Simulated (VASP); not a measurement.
MoSe2 (2H layered): the formation energy from VASP (plane waves, PAW) at several levels of theory. The references are the elements' solids at the same level; no temperature or zero-point terms are added.  Without a dispersion term in the relaxation, distances and binding between the weakly bound layers, chains or molecules are unreliable, and so is what depends on them.   The path is coarsely sampled, so an indirect gap can come out somewhat too large.

| level | formation energy (eV/atom) |
|---|---|
| PBE [volume +11 % from the start] | -0.681 |
| r2SCAN | -0.750 |

The cell of the PBE [volume +11 % from the start] run:

Space group P6₃/mmc (No. 194); a = 3.3201 Å, b = 3.3201 Å, c = 14.0406 Å, α = 90.00°, β = 90.00°, γ = 120.00°

```
atom  site  symmetry       x       y       z
----  ----  --------  ------  ------  ------
Mo      2c      -6m2  0.3333  0.6667  0.2500
Se      4f       3m.  0.6667  0.3333  0.1310
```

Only levels that ran to the end are used. Left out are those held back, those with too coarse a band path, GW runs whose mesh misses a band edge, hybrids' fits of cells that aren't cubic and levels without matching references; a question may draw on a part of the rest.
